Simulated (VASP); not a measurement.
# AgAu (P4/mmm) in VASP: single point with LDA

Aim: the single point of AgAu with LDA.

Program: VASP 6.6.1. These are calculated values, not measurements. Logs are shortened: lines on timing, memory, paths and dates and some standing lists are left out, and cuts for length are marked.

## 1. Starting point

The structure is tetragonal, space group P4/mmm (No. 123). The conventional cell has a = 2.889 Å, b = 2.889 Å, c = 4.085 Å, α = 90.00°, β = 90.00°, γ = 90.00°. Ag (site symmetry 4/mmm) has 4 Ag at 2.89 Å and 8 Au at 2.89 Å as nearest neighbours. Au (site symmetry 4/mmm) is surrounded by 4 Au at 2.89 Å and 8 Ag at 2.89 Å.

The cell was built by a generator and needn't be a form met in nature.

## 2. Single point, LDA

Contents of INCAR:

```
ALGO     = Normal         # electronic algorithm
EDIFF    = 1E-7           # SCF threshold, eV
ENCUT    = 520            # plane-wave cutoff, eV
GGA      = CA             # functional
ISIF     = 2              # what is computed and relaxed
ISMEAR   = 0              # smearing method
LASPH    = True           # aspherical terms in the spheres
LCHARG   = True           # write CHGCAR
LELF     = True           # ELF
LREAL    = False          # projectors in reciprocal space
LVHAR    = True         
LWAVE    = False          # write WAVECAR
NBANDS   = 18             # bands
NELM     = 60             # most SCF steps
PREC     = Accurate       # precision mode
SIGMA    = 0.1            # smearing width, eV
```

Contents of KPOINTS:

```
k-points
0
Gamma
  6 6 4
```

Contents of POSCAR:

```
AgAu
1.0
    2.8885300000      0.0000000000      0.0000000000
    0.0000000000      2.8885300000      0.0000000000
    0.0000000000      0.0000000000      4.0850300000
Ag Au
1 1
Direct
    0.0000000000      0.0000000000      0.0000000000
    0.5000000000      0.5000000000      0.5000000000
```

Potentials or basis: VASP PAW LDA potentials, release 64 (Ag, Au).

The run is started by

```bash
$ cat potpaw_LDA.64/Ag/POTCAR potpaw_LDA.64/Au/POTCAR > POTCAR
$ mpirun -np 1 vasp_std > vasp.out
```

OUTCAR:

```text
EDIFF = 1E-7
   ENCUT = 520
   GGA = CA
   ISIF = 2
   ISMEAR = 0
   LASPH = True
   LREAL = False
   NELM = 60
   PREC = Accurate

 ion  position               nearest neighbor table
   1  0.000  0.000  0.000-   2 2.89   2 2.89   2 2.89   2 2.89   2 2.89   2 2.89   2 2.89   2 2.89

   2  0.500  0.500  0.500-   1 2.89   1 2.89   1 2.89   1 2.89   1 2.89   1 2.89   1 2.89   1 2.89

  LATTYP: Found a simple tetragonal cell.
 ALAT       =     2.8885300000
 C/A-ratio  =     1.4142245364

  Lattice vectors:

 A1 = (   2.8885300000,   0.0000000000,   0.0000000000)
 A2 = (   0.0000000000,   2.8885300000,   0.0000000000)
 A3 = (   0.0000000000,   0.0000000000,   4.0850300000)

Analysis of symmetry for initial positions (statically):
=====================================================================
 Subroutine PRICEL returns:
 Original cell was already a primitive cell.

 Routine SETGRP: Setting up the symmetry group for a
 simple tetragonal supercell.

 Subroutine GETGRP returns: Found 16 space group operations
 (whereof 16 operations were pure point group operations)
 out of a pool of 16 trial point group operations.

The static configuration has the point symmetry D_4h.

Analysis of symmetry for dynamics (positions and initial velocities):
=====================================================================
 Subroutine PRICEL returns:
 Original cell was already a primitive cell.

 Routine SETGRP: Setting up the symmetry group for a
 simple tetragonal supercell.

 Subroutine GETGRP returns: Found 16 space group operations
 (whereof 16 operations were pure point group operations)
 out of a pool of 16 trial point group operations.

The dynamic configuration has the point symmetry D_4h.

 Subroutine INISYM returns: Found 16 space group operations
 (whereof 16 operations are pure point group operations),
 and found     1 'primitive' translations

----------------------------------------------------------------------------------------

                                     Primitive cell

  volume of cell :      34.0839

  direct lattice vectors                    reciprocal lattice vectors
     2.888530000  0.000000000  0.000000000     0.346196854  0.000000000  0.000000000
     0.000000000  2.888530000  0.000000000     0.000000000  0.346196854  0.000000000
     0.000000000  0.000000000  4.085030000     0.000000000  0.000000000  0.244796244

  length of vectors
     2.888530000  2.888530000  4.085030000     0.346196854  0.346196854  0.244796244

  position of ions in fractional coordinates (direct lattice)
     0.000000000  0.000000000  0.000000000
     0.500000000  0.500000000  0.500000000

  ion indices of the primitive-cell ions
   primitive index   ion index
                 1           1
                 2           2

----------------------------------------------------------------------------------------

 KPOINTS: k-points

Automatic generation of k-mesh.
 Grid dimensions read from file:
 generate k-points for:    6    6    4

 Generating k-lattice:

  Cartesian coordinates                     Fractional coordinates (reciprocal lattice)
     0.057699476  0.000000000  0.000000000     0.166666667  0.000000000  0.000000000
     0.000000000  0.057699476  0.000000000     0.000000000  0.166666667  0.000000000
     0.000000000  0.000000000  0.061199061     0.000000000  0.000000000  0.250000000

  Length of vectors
     0.057699476  0.057699476  0.061199061

  Shift w.r.t. Gamma in fractional coordinates (k-lattice)
     0.000000000  0.000000000  0.000000000

 Subroutine IBZKPT returns following result:
 ===========================================

 Found     30 irreducible k-points:

 Following reciprocal coordinates:
            Coordinates               Weight
  0.000000  0.000000  0.000000      1.000000
  0.166667  0.000000  0.000000      4.000000
  0.333333  0.000000  0.000000      4.000000
  0.500000  0.000000  0.000000      2.000000
  0.166667  0.166667  0.000000      4.000000
  0.333333  0.166667  0.000000      8.000000
[... 16 lines left out ...]
  0.333333  0.000000  0.500000      4.000000
  0.500000  0.000000  0.500000      2.000000
 [... further k-points ...]
   k-points           NKPTS =     30   k-points in BZ     NKDIM =     30   number of bands    NBANDS=     18
   number of dos      NEDOS =    301   number of ions     NIONS =      2
   total plane-waves  NPLWV =  17280
   dimension x,y,z NGX =    24 NGY =   24 NGZ =   30
   dimension x,y,z NGXF=    48 NGYF=   48 NGZF=   60
   ions per type =               1   1
   NGX,Y,Z   is equivalent  to a cutoff of  13.81, 13.81, 12.21 a.u.
   NGXF,Y,Z  is equivalent  to a cutoff of  27.63, 27.63, 24.42 a.u.
 SYSTEM =  unknown system
   PREC   = accura    normal or accurate (medium, high low for compatibility)
   ISTART =      0    job   : 0-new  1-cont  2-samecut
   ICHARG =      2    charge: 1-file 2-atom 10-const
   ISPIN  =      1    spin polarized calculation?
   LNONCOLLINEAR =      F non collinear calculations
   LSORBIT =      F    spin-orbit coupling
   LASPH  =      T    aspherical Exc in radial PAW
   ENCUT  =  520.0 eV  38.22 Ry    6.18 a.u.   5.37  5.37  7.60*2*pi/ulx,y,z
   NELM   =     60;   NELMIN=  2; NELMDL= -5     # of ELM steps
   EDIFF  = 0.1E-06   stopping-criterion for ELM
   LREAL  =      F    real-space projection
   EDIFFG = 0.1E-05   stopping-criterion for IOM
   NSW    =      0    number of steps for IOM
   IBRION =     -1    ionic relax: 0-MD 1-quasi-New 2-CG
   NFREE  =      0    steps in history (QN), initial steepest desc. (CG)
   ISIF   =      2    stress and relaxation
   ISYM   =      2    0-nonsym 1-usesym 2-fastsym
   POTIM  = 0.5000    time-step for ionic-motion
   TEBEG  =    0.0;   TEEND  =   0.0 temperature during run
   PSTRESS=    0.0 pullay stress
   NELECT =      22.0000    total number of electrons
   NUPDOWN=      -1.0000    fix difference up-down
   EMIN   =  10.00;   EMAX   =-10.00  energy-range for DOS
   EFERMI =   0.00;   METHOD = LEGACY
   ISMEAR =     0;   SIGMA  =   0.10  broadening in eV -4-tet -1-fermi 0-gaus
   EFERMI_NEDOS =   21; number of points for ismear=-14 and -15
   IALGO  =     38    algorithm
   IMIX   =      4    mixing-type and parameters
     AMIX     =   0.40;   BMIX     =  1.00
     AMIX_MAG =   1.60;   BMIX_MAG =  1.00
  volume/ion in A,a.u.               =      17.04       115.00
  Fermi-wavevector in a.u.,A,eV,Ry     =   1.414814  2.673611 27.234768  2.001699
  Thomas-Fermi vector in A             =   2.536317
   LORBIT       =      0    0 simple, 1 ext, 2 COOP (PROOUT), +10 PAW based schemes
   GGA     = CA    functional components
   LHFCALC =     F    Hartree Fock is set to
   AEXX    =    0.0000 exact exchange contribution
   IVDW    =     0    specifies the selected vdW correction
   LEPSILON=     F    determine dielectric tensor
   LRPA    =     F    only Hartree local field effects (RPA)
 non-spin polarized calculation
 Gauss-broadening in eV      SIGMA  =   0.10
  energy-cutoff  :      520.00
  volume of cell :       34.08
 maximum number of plane-waves:       933
 NGX is ok and might be reduce to    24
   NGX = 11   NGY = 11   NGZ = 15

 number of electron      21.9999995 magnetization

 Free energy of the ion-electron system (eV)
  ---------------------------------------------------
  ext. energy  EPLUGINS =         0.00000000
  ---------------------------------------------------
  free energy    TOTEN  =        -8.26071035 eV

  energy without entropy =       -8.25462047  energy(sigma->0) =       -8.25766541

 E-fermi :   8.6964     XC(G=0): -12.7886

 val. band max:        8.6497323562   @ k =   0.5000   0.1667   0.0000
 cond. band min:       8.7148339884   @ k =   0.1667   0.0000   0.2500
 fundamental gap:      0.0651016322
 Fermi energy:         8.6963760525

 k-point     1 :       0.0000    0.0000    0.0000
  band No.  band energies     occupation
      1      -0.2559      2.00000
      2       2.0258      2.00000
      3       2.1832      2.00000
      4       3.9669      2.00000
      5       3.9736      2.00000
      6       3.9736      2.00000
[... 10 lines left out ...]
     17      25.8223      0.00000
     18      27.0524      0.00000

 k-point     2 :       0.1667    0.0000    0.0000
  band No.  band energies     occupation
      1       0.3455      2.00000
      2       2.2918      2.00000
      3       2.5706      2.00000
      4       3.7967      2.00000
      5       4.1378      2.00000
      6       4.1706      2.00000
[... 10 lines left out ...]
     17      24.7241      0.00000
     18      26.4741      0.00000

 k-point     3 :       0.3333    0.0000    0.0000
  band No.  band energies     occupation
      1       1.7851      2.00000
      2       2.8287      2.00000
      3       3.4752      2.00000
      4       3.5096      2.00000
      5       4.2093      2.00000
      6       4.2321      2.00000
[... 10 lines left out ...]
     17      22.8677      0.00000
     18      25.5987      0.00000

 k-point     4 :       0.5000    0.0000    0.0000
  band No.  band energies     occupation
      1       2.6913      2.00000
      2       3.3113      2.00000
      3       3.5461      2.00000
      4       3.5575      2.00000
      5       3.9022      2.00000
      6       3.9238      2.00000
[... 375 lines left out ...]
      4       3.4948      2.00000
      5       4.1270      2.00000
      6       4.1566      2.00000
[... 10 lines left out ...]
     17      24.3220      0.00000
     18      25.0242      0.00000

 k-point    23 :       0.3333    0.0000    0.5000
  band No.  band energies     occupation
      1       1.7909      2.00000
      2       2.2887      2.00000
      3       3.9166      2.00000
      4       3.9574      2.00000
      5       4.1498      2.00000
      6       4.1555      2.00000
[... 10 lines left out ...]
     17      25.4146      0.00000
     18      25.4330      0.00000

 k-point    24 :       0.5000    0.0000    0.5000
  band No.  band energies     occupation
      1       1.6876      2.00000
      2       2.0492      2.00000
      3       3.9270      2.00000
      4       3.9457      2.00000
      5       3.9463      2.00000
      6       3.9785      2.00000
[... 10 lines left out ...]
     17      25.7502      0.00000
     18      25.9407      0.00000

 [... further k-points ...]
[... 5 lines left out ...]
  --------------------------------------------------------------------------------------
  -------------------------------------------------------------------------------------
  Total       -1.3926027     -1.3926027     -1.2800377      0.0000000     -0.0000000      0.0000000
  in kB      -65.4619286    -65.4619286    -60.1705985      0.0000000     -0.0000000      0.0000000
  external PRESSURE =     -63.6981519 kB  Pullay stress =       0.0000000 kB

 VOLUME and BASIS-vectors are now :
 -----------------------------------------------------------------------------
  energy-cutoff  :      520.00
  volume of cell :       34.08
      direct lattice vectors                 reciprocal lattice vectors
     2.888530000  0.000000000  0.000000000     0.346196854  0.000000000  0.000000000
     0.000000000  2.888530000  0.000000000     0.000000000  0.346196854  0.000000000
     0.000000000  0.000000000  4.085030000     0.000000000  0.000000000  0.244796244

 POSITION                                       TOTAL-FORCE (eV/Angst)
 -----------------------------------------------------------------------------------
      0.00000      0.00000      0.00000         0.000000      0.000000      0.000000
      1.44426      1.44426      2.04251         0.000000      0.000000      0.000000
 -----------------------------------------------------------------------------------
    total drift:                                0.000000      0.000000     -0.000000

  FREE ENERGIE OF THE ION-ELECTRON SYSTEM (eV)
  ---------------------------------------------------
  free  energy   TOTEN  =        -8.2607103453 eV

  energy  without entropy=       -8.2546204722  energy(sigma->0) =       -8.25766541
```

It took 16 s on 1 thread of Intel Xeon Platinum 8259CL at 2.50GHz (Skylake/Cascade Lake), shared host; peak memory 0.15 GiB.

Results:

* Free energy: -8.2607 eV
* Pressure: -6.4 GPa
* Band gap on the k mesh: none (metal or under the smearing width)

Caveat: the k mesh is coarse (spacing up to 0.38 Å⁻¹), so the values aren't converged.
